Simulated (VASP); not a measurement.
These are LDA (Ceperley-Alder, Perdew-Zunger), VASP's LDA PAW potentials (set 64) (plane waves; VASP) values and carry that method's errors.

The input files of a VASP run:

### POSCAR
```
CdI2
1
    4.1926564696     0.0000000000     0.0000000000
   -2.0963282348     3.6309472903    -0.0000000000
    0.0000000000    -0.0000000000     6.7680543657
Cd I
1 2
Direct
  1.0000000000   0.0000000000   0.0000000000
  0.3333330000   0.6666670000   0.2484073714
  0.6666670000   0.3333330000   0.7515926286
```

File KPOINTS:
```
K-points
0
gamma
6 6 3
```

**INCAR**
```
PREC=Accurate
LREAL=.FALSE.   ! projection in real space or not
NSW=60   ! most ionic steps
SYSTEM=CdI2
SIGMA=0.05   ! width (eV)
LWAVE=.FALSE.
ALGO=Normal
LCHARG=.FALSE.
ENCUT=480   ! plane-wave cut-off (eV)
NELM=100
LMAXMIX=4   ! l cut-off of mixed one-centre charges
EDIFFG=-0.02   ! ionic stop
EDIFF=1E-6
ISMEAR=0
LASPH=.TRUE.   ! aspherical one-centre terms
ISIF=3   ! ions, shape and volume
IBRION=2   ! conjugate gradients
```

POTCAR, in this order: Cd I (LDA.64 set). Program: vasp_std.

Problem. What does the run give for the energy per atom (σ→0), volume per atom?

Solution. 
```json
{
 "energy per atom (σ→0)": "-2.391 eV/atom",
 "volume_per_atom": "33.67 Å³/atom"
}
```

OSZICAR:
```
...
       N       E                     dE             d eps       ncg     rms          rms(c)
DAV:   1    -0.717243475543E+01   -0.62379E-03   -0.13766E-02   587   0.115E+00    0.163E-01
DAV:   2    -0.717197598321E+01    0.45877E-03   -0.11795E-03   585   0.429E-01    0.606E-02
DAV:   3    -0.717190958657E+01    0.66397E-04   -0.15147E-04   652   0.100E-01    0.470E-02
DAV:   4    -0.717189655863E+01    0.13028E-04   -0.17797E-05   613   0.276E-02    0.146E-02
DAV:   5    -0.717189545979E+01    0.10988E-05   -0.43995E-06   527   0.227E-02    0.638E-03
DAV:   6    -0.717189543984E+01    0.19951E-07   -0.72900E-07   292   0.105E-02
  11 F= -.71718954E+01 E0= -.71718954E+01  d E =-.845265E-04
```

The compound is CdI2 in the 1T layered structure. This run relaxes it. Symmetry was kept, so distortions that lower it aren't found. The start is the result of an earlier pass.
